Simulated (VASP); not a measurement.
# LuAl3 (Pm-3m) in VASP: single point with PBEsol

Aim: the single point of LuAl3 with PBEsol.

All numbers are computed with VASP 6.6.1; they aren't measurements. Logs are shortened: lines on timing, memory, paths and dates and some standing lists are left out, and cuts for length are marked.

### 1 The cell of the first run

It takes space group Pm-3m (No. 221, cubic). The conventional cell has a = 4.147 Å, b = 4.147 Å, c = 4.147 Å, α = 90.00°, β = 90.00°, γ = 90.00°. Within 3.9 Å of Lu (site symmetry m-3m) lie 12 Al at 2.93 Å. Within 3.9 Å of Al (site symmetry 4/mmm) lie 4 Lu at 2.93 Å and 8 Al at 2.93 Å.

### 2 Single point, PBEsol

POSCAR

```
LuAl3
1.0
    4.1469057711      0.0000000000      0.0000000000
    0.0000000000      4.1469057711      0.0000000000
    0.0000000000      0.0000000000      4.1469057711
Lu Al
1 3
Direct
    0.0000000000      0.0000000000      0.0000000000
    0.0000000000      0.5000000000      0.5000000000
    0.5000000000      0.5000000000      0.0000000000
    0.5000000000      0.0000000000      0.5000000000
```

INCAR.step1

```
SYSTEM = LuAl3
  PREC = Accurate
  ENCUT = 520
  EDIFF = 1E-6
  ISMEAR = 0
  SIGMA = 0.05
  LREAL = .FALSE.
  LASPH = .TRUE.
  NELM = 120
  ALGO = Normal
  ISIF = 2
  LWAVE = .FALSE.
  LCHARG = .TRUE.
  GGA = PS
  NBANDS = 25
  GGA_COMPAT = .FALSE.
  NEDOS = 2001
  LORBIT = 11
```

KPOINTS.step1

```
Automatic mesh
0
G
  8 8 8
  0 0 0
```

INCAR.step2

```
SYSTEM = LuAl3
  PREC = Accurate
  ENCUT = 520
  EDIFF = 1E-6
  ISMEAR = -5
  SIGMA = 0.05
  LREAL = .FALSE.
  LASPH = .TRUE.
  NELM = 120
  ALGO = Normal
  ISIF = 2
  LWAVE = .FALSE.
  LCHARG = .FALSE.
  GGA = PS
  LORBIT = 10
  NEDOS = 1001
  ICHARG = 11
  GGA_COMPAT = .FALSE.
```

KPOINTS.step2

```
Automatic mesh
0
G
  12 12 12
  0 0 0
```

Potentials or basis: VASP PAW PBE potentials, release 64 (Lu, Al).

Command:

```
$ cat potpaw_PBE.64/Lu/POTCAR potpaw_PBE.64/Al/POTCAR > POTCAR
$ cp INCAR.step1 INCAR
$ cp KPOINTS.step1 KPOINTS
$ mpirun -np 1 vasp_std > vasp.out
$ cp INCAR.step2 INCAR
$ cp KPOINTS.step2 KPOINTS
$ mpirun -np 1 vasp_std > vasp.out
```

OUTCAR:

```text
SYSTEM = LuAl3
   PREC = Accurate
   ENCUT = 520
   EDIFF = 1E-6
   ISMEAR = -5
   LREAL = .FALSE.
   LASPH = .TRUE.
   NELM = 120
   ISIF = 2
   GGA = PS
   LORBIT = 10
   ICHARG = 11

 ion  position               nearest neighbor table
   1  0.000  0.000  0.000-   2 2.93   3 2.93   4 2.93   2 2.93   4 2.93   2 2.93   3 2.93   2 2.93
                             3 2.93   4 2.93   4 2.93   3 2.93
   2  0.000  0.500  0.500-   1 2.93   3 2.93   4 2.93   1 2.93   3 2.93   1 2.93   4 2.93   1 2.93
                             3 2.93   4 2.93   3 2.93   4 2.93
   3  0.500  0.500  0.000-   1 2.93   2 2.93   4 2.93   2 2.93   4 2.93   1 2.93   4 2.93   4 2.93
                             1 2.93   2 2.93   2 2.93   1 2.93
   4  0.500  0.000  0.500-   1 2.93   2 2.93   3 2.93   1 2.93   3 2.93   2 2.93   3 2.93   3 2.93
                             1 2.93   2 2.93   1 2.93   2 2.93

  LATTYP: Found a simple cubic cell.
 ALAT       =     4.1469057711

  Lattice vectors:

 A1 = (   4.1469057711,   0.0000000000,   0.0000000000)
 A2 = (   0.0000000000,   4.1469057711,   0.0000000000)
 A3 = (   0.0000000000,   0.0000000000,   4.1469057711)

Analysis of symmetry for initial positions (statically):
=====================================================================
 Subroutine PRICEL returns:
 Original cell was already a primitive cell.

 Routine SETGRP: Setting up the symmetry group for a
 simple cubic supercell.

 Subroutine GETGRP returns: Found 48 space group operations
 (whereof 48 operations were pure point group operations)
 out of a pool of 48 trial point group operations.

The static configuration has the point symmetry O_h .

Analysis of symmetry for dynamics (positions and initial velocities):
=====================================================================
 Subroutine PRICEL returns:
 Original cell was already a primitive cell.

 Routine SETGRP: Setting up the symmetry group for a
 simple cubic supercell.

 Subroutine GETGRP returns: Found 48 space group operations
 (whereof 48 operations were pure point group operations)
 out of a pool of 48 trial point group operations.

The dynamic configuration has the point symmetry O_h .

 Subroutine INISYM returns: Found 48 space group operations
 (whereof 48 operations are pure point group operations),
 and found     1 'primitive' translations

----------------------------------------------------------------------------------------

                                     Primitive cell

  volume of cell :      71.3136

  direct lattice vectors                    reciprocal lattice vectors
     4.146905771  0.000000000  0.000000000     0.241143651  0.000000000  0.000000000
     0.000000000  4.146905771  0.000000000     0.000000000  0.241143651  0.000000000
     0.000000000  0.000000000  4.146905771     0.000000000  0.000000000  0.241143651

  length of vectors
     4.146905771  4.146905771  4.146905771     0.241143651  0.241143651  0.241143651

  position of ions in fractional coordinates (direct lattice)
     0.000000000  0.000000000  0.000000000
     0.000000000  0.500000000  0.500000000
     0.500000000  0.500000000  0.000000000
     0.500000000  0.000000000  0.500000000

  ion indices of the primitive-cell ions
   primitive index   ion index
                 1           1
                 2           2
                 3           3
                 4           4

----------------------------------------------------------------------------------------

 KPOINTS: Automatic mesh

Automatic generation of k-mesh.
 Grid dimensions read from file:
 generate k-points for:   12   12   12

 Generating k-lattice:

  Cartesian coordinates                     Fractional coordinates (reciprocal lattice)
     0.020095304  0.000000000  0.000000000     0.083333333  0.000000000  0.000000000
     0.000000000  0.020095304  0.000000000     0.000000000  0.083333333  0.000000000
     0.000000000  0.000000000  0.020095304     0.000000000  0.000000000  0.083333333

  Length of vectors
     0.020095304  0.020095304  0.020095304

  Shift w.r.t. Gamma in fractional coordinates (k-lattice)
     0.000000000  0.000000000  0.000000000

 TETIRR: Found    854 inequivalent tetrahedra from    10368

 Subroutine IBZKPT returns following result:
 ===========================================

 Found     84 irreducible k-points:

 Following reciprocal coordinates:
            Coordinates               Weight
  0.000000  0.000000  0.000000      1.000000
  0.083333  0.000000  0.000000      6.000000
  0.166667  0.000000  0.000000      6.000000
  0.250000  0.000000  0.000000      6.000000
  0.333333  0.000000  0.000000      6.000000
  0.416667  0.000000  0.000000      6.000000
[... 16 lines left out ...]
  0.333333  0.333333  0.000000     12.000000
  0.416667  0.333333  0.000000     24.000000
 [... further k-points ...]
   k-points           NKPTS =     84   k-points in BZ     NKDIM =     84   number of bands    NBANDS=     21
   number of dos      NEDOS =   1001   number of ions     NIONS =      4
   total plane-waves  NPLWV =  32768
   dimension x,y,z NGX =    32 NGY =   32 NGZ =   32
   dimension x,y,z NGXF=    64 NGYF=   64 NGZF=   64
   ions per type =               1   3
   NGX,Y,Z   is equivalent  to a cutoff of  12.83, 12.83, 12.83 a.u.
   NGXF,Y,Z  is equivalent  to a cutoff of  25.66, 25.66, 25.66 a.u.
 SYSTEM =  LuAl3
   PREC   = accura    normal or accurate (medium, high low for compatibility)
   ISTART =      0    job   : 0-new  1-cont  2-samecut
   ICHARG =     11    charge: 1-file 2-atom 10-const
   ISPIN  =      1    spin polarized calculation?
   LNONCOLLINEAR =      F non collinear calculations
   LSORBIT =      F    spin-orbit coupling
   LASPH  =      T    aspherical Exc in radial PAW
   ENCUT  =  520.0 eV  38.22 Ry    6.18 a.u.   7.71  7.71  7.71*2*pi/ulx,y,z
   NELM   =    120;   NELMIN=  2; NELMDL=  0     # of ELM steps
   EDIFF  = 0.1E-05   stopping-criterion for ELM
   LREAL  =      F    real-space projection
   EDIFFG = 0.1E-04   stopping-criterion for IOM
   NSW    =      0    number of steps for IOM
   IBRION =     -1    ionic relax: 0-MD 1-quasi-New 2-CG
   NFREE  =      0    steps in history (QN), initial steepest desc. (CG)
   ISIF   =      2    stress and relaxation
   ISYM   =      2    0-nonsym 1-usesym 2-fastsym
   POTIM  = 0.5000    time-step for ionic-motion
   TEBEG  =    0.0;   TEEND  =   0.0 temperature during run
   PSTRESS=    0.0 pullay stress
   NELECT =      34.0000    total number of electrons
   NUPDOWN=      -1.0000    fix difference up-down
   EMIN   =  10.00;   EMAX   =-10.00  energy-range for DOS
   EFERMI =   0.00;   METHOD = LEGACY
   ISMEAR =    -5;   SIGMA  =   0.05  broadening in eV -4-tet -1-fermi 0-gaus
   EFERMI_NEDOS =   21; number of points for ismear=-14 and -15
   IALGO  =     38    algorithm
   IMIX   =      4    mixing-type and parameters
     AMIX     =   0.40;   BMIX     =  1.00
     AMIX_MAG =   1.60;   BMIX_MAG =  1.00
  volume/ion in A,a.u.               =      17.83       120.31
  Fermi-wavevector in a.u.,A,eV,Ry     =   1.278921  2.416810 22.254210  1.635638
  Thomas-Fermi vector in A             =   2.411436
   LORBIT       =     10    0 simple, 1 ext, 2 COOP (PROOUT), +10 PAW based schemes
   GGA     = PS    functional components
   LHFCALC =     F    Hartree Fock is set to
   AEXX    =    0.0000 exact exchange contribution
   IVDW    =     0    specifies the selected vdW correction
   LEPSILON=     F    determine dielectric tensor
   LRPA    =     F    only Hartree local field effects (RPA)
 non-spin polarized calculation
 Fermi weights with tetrahedron method with Bloechl corrections
  energy-cutoff  :      520.00
  volume of cell :       71.31
 maximum number of plane-waves:      1938
 NGX is ok and might be reduce to    32

 number of electron      34.0000000 magnetization

 Free energy of the ion-electron system (eV)
  ---------------------------------------------------
  ext. energy  EPLUGINS =         0.00000000
  ---------------------------------------------------
  free energy    TOTEN  =       -18.95041189 eV

  energy without entropy =      -18.95041189  energy(sigma->0) =      -18.95041189

 E-fermi :   6.4103     XC(G=0): -10.8735

 val. band max:        6.4785418732   @ k =   0.3333   0.2500   0.0000
 cond. band min:       6.4593638516   @ k =   0.5000   0.2500   0.2500
 fundamental gap:     -0.0191780217
 Fermi energy:         6.4102728457

 k-point     1 :       0.0000    0.0000    0.0000
  band No.  band energies     occupation
      1     -49.1850      2.00000
      2     -19.9240      2.00000
      3     -19.9240      2.00000
      4     -19.9240      2.00000
      5      -3.5737      2.00000
      6       1.8098      2.00000
[... 13 lines left out ...]
     20       8.2717      0.00000
     21       8.2717      0.00000

 k-point     2 :       0.0833    0.0000    0.0000
  band No.  band energies     occupation
      1     -49.1849      2.00000
      2     -19.9280      2.00000
      3     -19.9236      2.00000
      4     -19.9236      2.00000
      5      -3.5045      2.00000
      6       1.8075      2.00000
[... 13 lines left out ...]
     20       8.1744      0.00000
     21       8.3041      0.00000

 k-point     3 :       0.1667    0.0000    0.0000
  band No.  band energies     occupation
      1     -49.1848      2.00000
      2     -19.9392      2.00000
      3     -19.9227      2.00000
      4     -19.9227      2.00000
      5      -3.2991      2.00000
      6       1.7795      2.00000
[... 13 lines left out ...]
     20       8.3966      0.00000
     21       8.6067      0.00000
[... 457 lines left out ...]
 k-point    23 :       0.3333    0.3333    0.0000
  band No.  band energies     occupation
      1     -49.1838      2.00000
      2     -19.9644      2.00000
      3     -19.9629      2.00000
      4     -19.9167      2.00000
      5      -1.5546      2.00000
      6       1.0687      2.00000
[... 13 lines left out ...]
     20       9.0149      0.00000
     21       9.1870      0.00000

 k-point    24 :       0.4167    0.3333    0.0000
  band No.  band energies     occupation
      1     -49.1836      2.00000
      2     -19.9742      2.00000
      3     -19.9623      2.00000
      4     -19.9159      2.00000
      5      -1.0881      2.00000
      6       0.4791      2.00000
[... 13 lines left out ...]
     20       8.6723      0.00000
     21       9.2794      0.00000

 [... further k-points ...]

------------------------ aborting loop because EDIFF is reached ----------------------------------------

  FORCE on cell =-STRESS in cart. coord.  units (eV):
  Direction    XX          YY          ZZ          XY          YZ          ZX
  --------------------------------------------------------------------------------------
  -------------------------------------------------------------------------------------
  Total        0.1493176      0.1493176      0.1493176      0.0000000      0.0000000      0.0000000
  in kB        3.3546649      3.3546649      3.3546649      0.0000000      0.0000000      0.0000000
  external PRESSURE =       3.3546649 kB  Pullay stress =       0.0000000 kB

 VOLUME and BASIS-vectors are now :
 -----------------------------------------------------------------------------
  energy-cutoff  :      520.00
  volume of cell :       71.31
      direct lattice vectors                 reciprocal lattice vectors
     4.146905771  0.000000000  0.000000000     0.241143651  0.000000000  0.000000000
     0.000000000  4.146905771  0.000000000     0.000000000  0.241143651  0.000000000
     0.000000000  0.000000000  4.146905771     0.000000000  0.000000000  0.241143651

 POSITION                                       TOTAL-FORCE (eV/Angst)
 -----------------------------------------------------------------------------------
      0.00000      0.00000      0.00000         0.000000      0.000000      0.000000
      0.00000      2.07345      2.07345         0.000000      0.000000      0.000000
      2.07345      2.07345      0.00000         0.000000      0.000000      0.000000
      2.07345      0.00000      2.07345         0.000000      0.000000      0.000000
 -----------------------------------------------------------------------------------
    total drift:                                0.000000      0.000000      0.000000

  FREE ENERGIE OF THE ION-ELECTRON SYSTEM (eV)
  ---------------------------------------------------
  free  energy   TOTEN  =       -18.9504118937 eV

  energy  without entropy=      -18.9504118937  energy(sigma->0) =      -18.95041189

 total charge

# of ion       s       p       d       f       tot
--------------------------------------------------
    1        2.248   6.086   1.203  13.951  23.487
    2        0.420   0.375   0.000   0.000   0.794
    3        0.420   0.375   0.000   0.000   0.794
    4        0.420   0.375   0.000   0.000   0.794
--------------------------------------------------
tot          3.506   7.211   1.203  13.951  25.871
```

Run time: 56 s. Hardware: 1 thread of AMD EPYC 9R45 (Zen 5), shared host; peak memory 0.24 GiB.

What came out:

| Property | Result |
| --- | --- |
| Valence electrons inside the program's atomic spheres | Lu 23.49; Al 0.79 |

Levels at points of the mesh, in eV from the Fermi level:
| k point | band 13 | band 14 | band 15 | band 16 | band 17 | band 18 | band 19 | band 20 | band 21 |
| --- | --- | --- | --- | --- | --- | --- | --- | --- | --- |
| (0.00, 0.00, 0.00) | -2.90 | -2.90 | -1.56 | -1.56 | -1.56 | 1.06 | 1.86 | 1.86 | 1.86 |
| (0.50, 0.00, 0.00) | -4.57 | -1.84 | -1.84 | -1.69 | 0.61 | 1.26 | 1.26 | 1.56 | 2.45 |
| (0.50, 0.50, 0.00) | -4.56 | -4.55 | -4.55 | -0.61 | -0.61 | 1.18 | 1.55 | 2.65 | 3.35 |
| (0.50, 0.50, 0.50) | -4.58 | -4.58 | -4.07 | -2.53 | -2.53 | -2.53 | 0.39 | 4.17 | 4.17 |

Caveat: the PAW data sets were made with another functional, which shifts forces and pressure a little; spin-orbit coupling is left out, which moves the levels of the heavy elements; tetrahedron occupations give inexact forces and stress in metals.
